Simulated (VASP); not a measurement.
A convergence study with VASP on C (diamond): a few settings are varied, all else stays as given below, so the limit is that of these other settings. The cell's lengths are 1 % over those of the tabulated start and one atom is moved, so it is off equilibrium.

```yaml
crystal:
  lattice:
    - [0.00000, 1.80133, 1.80133]
    - [1.80133, 0.00000, 1.80133]
    - [1.80133, 1.80133, 0.00000]
  atoms:
    - { symbol: C, position: [0.00000, 0.00000, 0.00000] }
    - { symbol: C, position: [0.23318, 0.26682, 0.26682] }
```

All values below come from LDA (Ceperley-Alder, Perdew-Zunger), VASP's LDA PAW potentials (set 64) (plane waves; VASP 6.6.1). The last row used: LREAL = Auto, 700 eV cut-off, 10×10×10 Γ-centred mesh, Gaussian smearing of 0.050 eV, potentials C.

Gaps are read on the run's mesh, which can miss a band edge.

| setting | E (eV/atom) | pressure (GPa) | largest force (eV/Å) | gap on the mesh (eV) | plane waves |
|---|---|---|---|---|---|
| ENCUT = 400, LREAL = .FALSE., PREC = Normal | -10.0745 | -26.23 | 2.065 | 3.065 | 222 |
| ENCUT = 500, LREAL = .FALSE., PREC = Normal | -10.0672 | -22.36 | 2.070 | 3.095 | 307 |
| ENCUT = 600, LREAL = .FALSE., PREC = Normal | -10.0700 | -23.18 | 2.071 | 3.096 | 396 |
| ENCUT = 700, LREAL = .FALSE., PREC = Normal | -10.0732 | -23.36 | 2.065 | 3.098 | 531 |
| ENCUT = 500, LREAL = .FALSE., PREC = Accurate | -10.0671 | -22.38 | 2.070 | 3.095 | 307 |
| ENCUT = 600, LREAL = .FALSE., PREC = Accurate | -10.0700 | -23.18 | 2.071 | 3.096 | 396 |
| ENCUT = 400, LREAL = Auto, PREC = Normal | -10.0744 | -26.06 | 2.064 | 3.064 | 222 |
| ENCUT = 500, LREAL = Auto, PREC = Normal | -10.0659 | -22.42 | 2.083 | 3.096 | 307 |
| ENCUT = 600, LREAL = Auto, PREC = Normal | -10.0701 | -23.16 | 2.071 | 3.096 | 396 |
| ENCUT = 700, LREAL = Auto, PREC = Normal | ? | ? | ? | 3.098 | 531 |
| ENCUT = 400, LREAL = Auto, PREC = Accurate | -10.0727 | -26.32 | 2.067 | 3.064 | 222 |
| ENCUT = 500, LREAL = Auto, PREC = Accurate | ? | -22.42 | ? | 3.095 | 307 |
| ENCUT = 600, LREAL = Auto, PREC = Accurate | -10.0702 | -23.16 | 2.070 | 3.096 | 396 |
| ENCUT = 700, LREAL = Auto, PREC = Accurate | -10.0734 | -23.37 | 2.065 | 3.098 | 531 |

Problem. Complete the blanks.

Solution. 
- ENCUT = 700, LREAL = Auto, PREC = Normal, E (eV/atom): -10.0729
- ENCUT = 700, LREAL = Auto, PREC = Normal, pressure (GPa): -23.41
- ENCUT = 700, LREAL = Auto, PREC = Normal, largest force (eV/Å): 2.059
- ENCUT = 500, LREAL = Auto, PREC = Accurate, E (eV/atom): -10.0670
- ENCUT = 500, LREAL = Auto, PREC = Accurate, largest force (eV/Å): 2.066

Left out are rungs that failed or repeat a setting and relaxations that didn't move; long series are thinned to 24 rows.

The compound is C in the diamond structure. The cell was not relaxed at this level, it is distorted from the ideal structure.
